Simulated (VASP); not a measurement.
These are PBE GGA, VASP's PBE PAW potentials (set 64) (plane waves; VASP 6.6.1) values and carry that method's errors.

VASP input:

POSCAR:
```
TlCl
1
    3.7049825484     0.0000000000     0.0000000000
    0.0000000000     3.7049825484     0.0000000000
    0.0000000000     0.0000000000     3.7049825484
Tl Cl
1 1
Direct
  0.0000000000   0.0000000000   0.0000000000
  0.5000000000   0.5000000000   0.5000000000
```

**KPOINTS**
```
Automatic mesh
0
G
 7 7 7
0 0 0
```

INCAR:
```
SYSTEM = TlCl
PREC = Accurate
ENCUT = 500
EDIFF = 1E-6
NELM = 100
ALGO = Normal
LREAL = .FALSE.
LASPH = .TRUE.
ISMEAR = 0
SIGMA = 0.05
GGA = PE
LMAXMIX = 4
LWAVE = .FALSE.
LCHARG = .FALSE.
IBRION = 2
ISIF = 3
NSW = 40
EDIFFG = -0.02
PSTRESS = 100
```

POTCAR, in this order: Tl_d Cl (PBE.64 set). Program: vasp_std.

Q: What will the output report for the number of irreducible k-points (NKPTS), largest plane-wave count, number of space-group operations, FFT grid (NGX, NGY, NGZ)?

A: 
```yaml
number of irreducible k-points (NKPTS): 20
largest_plane_wave_count: 1309
number_of_space_group_operations: 48
FFT grid (NGX, NGY, NGZ): 28 × 28 × 28
```

The compound is TlCl in the CsCl type structure. This run relaxes it under an external pressure of 10 GPa. Symmetry was kept, so distortions that lower it aren't found.
